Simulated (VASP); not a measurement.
# CaCl2 (strained fluorite): a r²SCAN single-point calculation in VASP

INCAR

```
METAGGA = R2SCAN
SIGMA = 0.01
NBANDS = 19
LELF = .TRUE.
ISMEAR = 0
LWAVE = .FALSE.
LREAL = .FALSE.
LASPH = .TRUE.
IBRION = -1
NSW = 0
NELM = 120
LCHARG = .TRUE.
EDIFF = 1E-7
ALGO = Normal
PREC = Accurate
ISIF = 2
ENCUT = 520
```

KPOINTS

```
KPOINTS created by Atomic Simulation Environment
0
Gamma
6 6 6
0 0 0
```

KPOINTS_OPT

```
special points
7
Reciprocal
0.0000000000 0.0000000000 0.0000000000 1
0.5000000000 0.0000000000 0.5000000000 1
0.6250000000 0.2500000000 0.6250000000 1
0.3750000000 0.3750000000 0.7500000000 1
0.5000000000 0.5000000000 0.5000000000 1
0.5000000000 0.2500000000 0.7500000000 1
0.5000000000 0.5000000000 0.0000000000 1
```

POSCAR

```
Ca Cl
 1.0000000000000000
    -0.0118938945000000    3.3503928203000002    3.3503928203000002
     3.3503928203000002   -0.0118938945000000    3.3503928203000002
     3.3384989258000002    3.3384989258000002    0.0000000000000000
 Ca  Cl
   1   2
Cartesian
  0.0000000000000000 -0.0000000000000000  0.0000000000000000
  1.6692494629000001  1.6692494629000001  1.6785574005350810
  5.0077483887000005  5.0077483887000005  5.0222282400649192
```

VASP ran with the recommended PBE PAW datasets (24 valence electrons in the cell).

Command

```
mpirun -np 1 vasp_std
```

From OUTCAR

```
k-points           NKPTS =     46   k-points in BZ     NKDIM =     46   number of bands    NBANDS=     19

   NELECT =      24.0000    total number of electrons

   dimension x,y,z NGX =    36 NGY =   36 NGZ =   36
   dimension x,y,z NGXF=    72 NGYF=   72 NGZF=   72

  energy-cutoff  :      520.00
  volume of cell :       75.22
      direct lattice vectors                 reciprocal lattice vectors
    -0.011893895  3.350392820  3.350392820    -0.148708317  0.148708317  0.149236232
     3.350392820 -0.011893895  3.350392820     0.148708317 -0.148708317  0.149236232
     3.338498926  3.338498926  0.000000000     0.149767908  0.149767908 -0.149236232

 k-points in reciprocal lattice and weights: KPOINTS created by Atomic Simulation Env
   0.00000000  0.00000000  0.00000000       0.005
   0.16666667 -0.00000000  0.00000000       0.019
   0.33333333  0.00000000  0.00000000       0.019
   0.50000000  0.00000000  0.00000000       0.009
   0.16666667  0.16666667  0.00000000       0.009
   0.33333333  0.16666667  0.00000000       0.019
   0.50000000  0.16666667  0.00000000       0.019
  -0.33333333  0.16666667  0.00000000       0.019
   ...

 E-fermi :   0.7851

 k-point     1 :       0.0000    0.0000    0.0000
  band No.  band energies     occupation
      1     -39.9580      2.00000
      2     -20.0563      2.00000
      3     -20.0556      2.00000
      4     -20.0549      2.00000
      5     -13.7877      2.00000
      6     -12.5639      2.00000
      7      -1.9134      2.00000
      8      -1.9062      2.00000
      9      -1.8985      2.00000
     10       0.0910      2.00000
     11       0.0985      2.00000
     12       0.1060      2.00000
     13       6.5421      0.00000
     14       6.5424      0.00000
     15       6.5752      0.00000
     16       8.8544      0.00000
     17       8.8558      0.00000
     18       8.8579      0.00000
     19       9.4108      0.00000

 k-point     2 :       0.1667   -0.0000    0.0000
  band No.  band energies     occupation
      1     -39.9577      2.00000
      2     -20.0696      2.00000
      3     -20.0569      2.00000
      4     -20.0561      2.00000
      5     -13.6859      2.00000
      6     -12.6513      2.00000
      7      -1.8060      2.00000
      8      -1.7976      2.00000
      9      -1.7537      2.00000
     10      -0.2405      2.00000
     11      -0.0994      2.00000
     12      -0.0920      2.00000
     13       6.7130      0.00000
     14       6.7194      0.00000
     15       7.1587      0.00000
     16       8.1535      0.00000
     17       8.5765      0.00000
     18       8.5846      0.00000
     19       9.9580      0.00000

 k-point     3 :       0.3333    0.0000    0.0000
  band No.  band energies     occupation
      1     -39.9570      2.00000
      2     -20.0962      2.00000
      3     -20.0593      2.00000
      4     -20.0585      2.00000
      5     -13.4377      2.00000
      6     -12.8637      2.00000
      7      -1.5267      2.00000
      8      -1.5241      2.00000
      9      -1.4498      2.00000
     10      -0.8367      2.00000
     11      -0.5274      2.00000
     12      -0.5270      2.00000
     13       6.9267      0.00000
     14       6.9428      0.00000
     15       7.4136      0.00000
     16       8.4500      0.00000
     17       8.4578      0.00000
     18       8.9099      0.00000
     19       9.8574      0.00000

 k-point     4 :       0.5000    0.0000    0.0000
  band No.  band energies     occupation
      1     -39.9567      2.00000
      2     -20.1092      2.00000
      3     -20.0605      2.00000
      4     -20.0597      2.00000
      5     -13.2014      2.00000
      6     -13.0788      2.00000
      7      -1.2723      2.00000
      8      -1.2564      2.00000
      9      -1.2462      2.00000
     10      -1.1394      2.00000
     11      -0.8754      2.00000
     12      -0.8614      2.00000
     13       6.9627      0.00000
     14       6.9809      0.00000
     15       7.6318      0.00000
     16       8.4878      0.00000
     17       8.4978      0.00000
     18       9.0137      0.00000
     19      10.0682      0.00000

 k-point     5 :       0.1667    0.1667    0.0000
  band No.  band energies     occupation
      1     -39.9576      2.00000
      2     -20.0714      2.00000
      3     -20.0591      2.00000
      4     -20.0577      2.00000
      5     -13.6539      2.00000
      6     -12.6743      2.00000
      7      -1.9329      2.00000
      8      -1.9163      2.00000
      9      -1.3775      2.00000
     10      -0.8243      2.00000
     11       0.1165      2.00000
     12       0.1331      2.00000
     13       6.6405      0.00000
     14       6.7429      0.00000
     15       7.3683      0.00000
     16       8.2272      0.00000
     17       8.2385      0.00000
     18       8.6736      0.00000
     19       9.2726      0.00000

 k-point     6 :       0.3333    0.1667    0.0000
  band No.  band energies     occupation
      1     -39.9570      2.00000
      2     -20.0909      2.00000
      3     -20.0633      2.00000
      4     -20.0604      2.00000
      5     -13.4643      2.00000
      6     -12.8266      2.00000
      7      -1.8618      2.00000
      8      -1.8293      2.00000
      9      -1.5129      2.00000
     10      -0.8284      2.00000
     11      -0.0657      2.00000
     12      -0.0531      2.00000
     13       6.6859      0.00000
     14       6.9893      0.00000
     15       7.5434      0.00000
     16       8.1421      0.00000
     17       8.3322      0.00000
     18       8.7837      0.00000
     19       9.7620      0.00000

 k-point     7 :       0.5000    0.1667    0.0000
  band No.  band energies     occupation
      1     -39.9566      2.00000
      2     -20.1041      2.00000
      3     -20.0694      2.00000
      4     -20.0614      2.00000
      5     -13.2214      2.00000
      6     -13.0365      2.00000
      7      -1.9386      2.00000
      8      -1.7154      2.00000
      9      -1.5597      2.00000
     10      -0.4802      2.00000
     11      -0.4417      2.00000
     12      -0.3084      2.00000
     13       6.7847      0.00000
     14       7.1031      0.00000
     15       7.5994      0.00000
     16       8.1259      0.00000
     17       8.2948      0.00000
     18       9.6111      0.00000
     19       9.9984      0.00000

 k-point     8 :      -0.3333    0.1667    0.0000
  band No.  band energies     occupation
      1     -39.9567      2.00000
      2     -20.0990      2.00000
      3     -20.0709      2.00000
      4     -20.0597      2.00000
      5     -13.2987      2.00000
      6     -12.9703      2.00000
      7      -2.0575      2.00000
      8      -1.4386      2.00000
      9      -1.1713      2.00000
     10      -0.9561      2.00000
     11      -0.8453      2.00000
     12       0.0476      2.00000
     13       6.7848      0.00000
     14       7.1009      0.00000
     15       7.5582      0.00000
     16       8.0327      0.00000
     17       8.4066      0.00000
     18       9.5413      0.00000
     19      10.0173      0.00000

 k-point     9 :      -0.1667    0.1667    0.0000
  band No.  band energies     occupation
      1     -39.9573      2.00000
      2     -20.0826      2.00000
      3     -20.0639      2.00000
      4     -20.0571      2.00000
      5     -13.5397      2.00000
      6     -12.7711      2.00000
      7      -2.0000      2.00000
      8      -1.4808      2.00000
      9      -1.3448      2.00000
     10      -0.8651      2.00000
     11      -0.5848      2.00000
     12       0.1639      2.00000
     13       6.7588      0.00000
     14       6.9378      0.00000
     15       7.4164      0.00000
     16       8.0681      0.00000
     17       8.5825      0.00000
     18       8.6088      0.00000
     19      10.0706      0.00000

 k-point    10 :       0.3333    0.3333    0.0000
  band No.  band energies     occupation
      1     -39.9567      2.00000
      2     -20.1021      2.00000
      3     -20.0649      2.00000
      4     -20.0634      2.00000
      5     -13.3693      2.00000
      6     -12.8806      2.00000
      7      -2.2241      2.00000
      8      -1.9576      2.00000
      9      -1.9354      2.00000
     10      -0.1451      2.00000
     11       0.1364      2.00000
     12       0.1601      2.00000
     13       6.2999      0.00000
     14       7.2230      0.00000
     15       7.9419      0.00000
     16       7.9567      0.00000
     17       8.0282      0.00000
     18       8.5868      0.00000
     19       9.9789      0.00000

 ...

  Total        0.0331458      0.0331458      0.0336143      0.0187380      0.0000000      0.0000000
  in kB        0.7060377      0.7060377      0.7160168      0.3991368      0.0000000      0.0000000
  external PRESSURE =       0.7093641 kB  Pullay stress =       0.0000000 kB

 POSITION                                       TOTAL-FORCE (eV/Angst)
 -----------------------------------------------------------------------------------
      0.00000      0.00000      0.00000         0.000000     -0.000000     -0.000000
      1.66925      1.66925      1.67856        -0.000000     -0.000000     -0.003824
      5.00775      5.00775      5.02223         0.000000      0.000000      0.003824
 -----------------------------------------------------------------------------------
    total drift:                               -0.000000     -0.000000     -0.000000

  FREE ENERGIE OF THE ION-ELECTRON SYSTEM (eV)
  ---------------------------------------------------
  free  energy   TOTEN  =       -27.1529569076 eV

  energy  without entropy=      -27.1529569076  energy(sigma->0) =      -27.15295691
```

```yaml
gap_between_bands_v_and_c: 5.39 eV
least_direct_gap: 5.39 eV
pressure: 0.1 GPa
```

Band v is the last that the valence electrons fill when counted band by band, and c is the next.

The run took about 3.8 min on one core of a shared host (Intel Xeon Platinum 8488C) and held 0.26 GiB at most.
